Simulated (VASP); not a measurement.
A convergence study with VASP on CuZn (space group no. 221 when undisturbed): a few settings are varied, all else stays as given below, so the limit is that of these other settings. One atom is moved off its site, so that forces are finite.

```yaml
crystal:
  lattice:
    - [2.94115, 0.00000, 0.00000]
    - [0.00000, 2.94115, 0.00000]
    - [0.00000, 0.00000, 2.94115]
  atoms:
    - { symbol: Zn, position: [0.50000, 0.50000, 0.51700] }
    - { symbol: Cu, position: [0.00000, 0.00000, 0.00000] }
```

Calculation: PBE GGA, VASP's PBE PAW potentials (set 64) (plane waves; VASP). The last row used: 300 eV cut-off, 17×17×17 Γ-centred mesh, tetrahedra with Blöchl corrections, potentials Zn Cu.

```tsv
setting	E (eV/atom)	pressure (GPa)	largest force (eV/Å)	irreducible k-points
5×5×5 mesh	-2.5247	1.99	0.247	18
6×6×6 mesh	-2.5090	1.76	0.235	40
7×7×7 mesh	-2.5025	1.97	0.245	40
9×9×9 mesh	-2.4990	2.05	0.246	75
11×11×11 mesh	(withheld)	(withheld)	0.246	126
14×14×14 mesh	-2.4993	2.04	0.243	288
17×17×17 mesh	(withheld)	2.05	0.246	405
```

Problem. What belongs in the gaps?

Solution. 
- 17×17×17 mesh, E (eV/atom): -2.4995
- 11×11×11 mesh, E (eV/atom): -2.5004
- 11×11×11 mesh, pressure (GPa): 2.00

Left out are rungs that failed or repeat a setting and relaxations that didn't move; long series are thinned to 24 rows.

The structure is a typed CuZn crystal (space group no. 221). The cell was not relaxed at this level, it is distorted from the ideal structure. The electron count is odd and the run is not spin-polarised, which forces a metal.
